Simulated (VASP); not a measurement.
Here is a VASP 6.6.1 calculation.

POSCAR

```
CrCdNi2S4
1.0
    0.0000000000      5.3557252200      0.0000000000
    5.3557252200      0.0000000000      0.0000000000
    2.6778626100      2.6778626100     -5.2119417600
Cd Cr Ni S
1 1 2 4
Direct
    0.0000000000      0.0000000000      0.0000000000
    0.5000000000      0.5000000000      0.0000000000
    0.2500000000      0.7500000000      0.5000000000
    0.7500000000      0.2500000000      0.5000000000
    0.6034200000      0.6034200000      0.2735600000
    0.3965800000      0.8769800000      0.7264400000
    0.1230200000      0.1230200000      0.2735600000
    0.8769800000      0.3965800000      0.7264400000
```

INCAR.step1

```
SYSTEM = CrCdNi2S4
PREC = Accurate
ENCUT = 520
ISMEAR = -1
SIGMA = 0.1
LREAL = .FALSE.
LASPH = .TRUE.
NELM = 100
NBANDS = 44
GGA = PE
ALGO = Normal
EDIFF = 1E-4
LWAVE = .TRUE.
LCHARG = .FALSE.
```

INCAR.step2

```
SYSTEM = CrCdNi2S4
PREC = Accurate
ENCUT = 520
EDIFF = 1E-6
ISMEAR = -1
SIGMA = 0.1
LREAL = .FALSE.
LASPH = .TRUE.
NELM = 100
ALGO = Normal
ISIF = 2
LWAVE = .FALSE.
LCHARG = .FALSE.
METAGGA = R2SCAN
LMIXTAU = .TRUE.
NBANDS = 44
ISTART = 1
```

Contents of KPOINTS:

```
Automatic mesh
0
G
  5 5 5
  0 0 0
```

Potentials or basis: VASP PAW PBE potentials, release 64 (Cd, Cr_pv, Ni, S).

Command:

```bash
$ cat potpaw_PBE.64/Cd/POTCAR potpaw_PBE.64/Cr_pv/POTCAR potpaw_PBE.64/Ni/POTCAR potpaw_PBE.64/S/POTCAR > POTCAR
$ cp INCAR.step1 INCAR
$ mpirun -np 1 vasp_std > vasp.out
$ cp INCAR.step2 INCAR
$ mpirun -np 1 vasp_std > vasp.out
```

Q: Predict the band gap on the k mesh.

A: None (metal or under the smearing width).

Q: What does it give for the pressure?

A: -3.7 GPa.

Forces on the atoms (eV/Å):
```
Cd   0.000  0.000  0.000
Cr   0.000  0.000  0.000
Ni   0.000  0.000  0.000
Ni   0.000  0.000  0.000
S   -1.323 -1.323  0.144
S   -1.323  1.323 -0.144
S    1.323  1.323  0.144
S    1.323 -1.323 -0.144
```

Caveat: the PAW data sets were made with another functional, which shifts forces and pressure a little; the run has no spin polarisation. With open d or f shells a metallic result of r2SCAN can be an artefact of self-interaction; +U or a hybrid may open a gap.

The r2SCAN single point behind this (8 atoms in its input) took 17 min of wall time on one MPI rank of Intel Xeon Platinum 8259CL (Skylake/Cascade Lake). The host was shared with other jobs.
